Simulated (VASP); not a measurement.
A convergence study with VASP on BaF$_{2}$ (fluorite): a few settings are varied, all else stays as given below, so the limit is that of these other settings. The cell's lengths are 1 % over those of the tabulated start and one atom is moved, so it is off equilibrium.

```yaml
crystal:
  lattice:
    - [0.00000, 3.13100, 3.13100]
    - [3.13100, 0.00000, 3.13100]
    - [3.13100, 3.13100, 0.00000]
  atoms:
    - { symbol: Ba, position: [0.00000, 0.00000, 0.00000] }
    - { symbol: F, position: [0.25000, 0.25000, 0.25000] }
    - { symbol: F, position: [0.74032, 0.75968, 0.75968] }
```

Level of theory: PBE GGA, VASP's PBE PAW potentials (set 64) (plane waves; VASP). The last row used: LREAL = Auto, 700 eV cut-off, 5×5×5 Γ-centred mesh, Gaussian smearing of 0.050 eV, potentials Ba_sv F.

Unless said otherwise, spin-orbit coupling is left out, though it shifts the bands of the heavy elements here. Gaps are read on the run's mesh, which can miss a band edge.

| setting | E (eV/atom) | pressure (GPa) | largest force (eV/Å) | gap on the mesh (eV) | plane waves |
|---|---|---|---|---|---|
| ENCUT = 400, LREAL = .FALSE., PREC = Normal | -5.7199 | -5.22 | 0.169 | 6.639 | 1139 |
| ENCUT = 500, LREAL = .FALSE., PREC = Normal | -5.7077 | 0.48 | 0.173 | 6.622 | 1584 |
| ENCUT = 600, LREAL = .FALSE., PREC = Normal | -5.7087 | 0.52 | 0.172 | 6.625 | 2085 |
| ENCUT = 700, LREAL = .FALSE., PREC = Normal | -5.7102 | 0.49 | 0.172 | 6.628 | 2637 |
| ENCUT = 400, LREAL = .FALSE., PREC = Accurate | -5.7196 | -5.23 | 0.169 | 6.640 | 1139 |
| ENCUT = 500, LREAL = .FALSE., PREC = Accurate | -5.7074 | 0.45 | 0.172 | 6.623 | 1584 |
| ENCUT = 600, LREAL = .FALSE., PREC = Accurate | -5.7086 | 0.52 | 0.171 | 6.625 | 2085 |
| ENCUT = 700, LREAL = .FALSE., PREC = Accurate | -5.7102 | 0.49 | 0.172 | 6.628 | 2637 |
| ENCUT = 400, LREAL = Auto, PREC = Normal | -5.7198 | -5.22 | 0.170 | 6.640 | 1139 |
| ENCUT = 500, LREAL = Auto, PREC = Normal | -5.7065 | 0.64 | 0.169 | 6.622 | 1584 |
| ENCUT = 600, LREAL = Auto, PREC = Normal | -5.7086 | 0.48 | 0.166 | 6.625 | 2085 |
| ENCUT = 700, LREAL = Auto, PREC = Normal | -5.7100 | 0.48 | 0.157 | 6.628 | 2637 |
| ENCUT = 400, LREAL = Auto, PREC = Accurate | -5.7197 | -5.23 | 0.169 | 6.640 | 1139 |
| ENCUT = 500, LREAL = Auto, PREC = Accurate | -5.7079 | 0.44 | 0.177 | 6.623 | 1584 |
| ENCUT = 600, LREAL = Auto, PREC = Accurate | -5.7088 | 0.54 | 0.171 | 6.625 | 2085 |
| ENCUT = 700, LREAL = Auto, PREC = Accurate | -5.7105 | 0.48 | 0.176 | 6.628 | 2637 |

Left out are rungs that failed or repeat a setting and relaxations that didn't move; long series are thinned to 24 rows.

The compound is BaF2 in the fluorite structure. The cell was not relaxed at this level, it is distorted from the ideal structure.
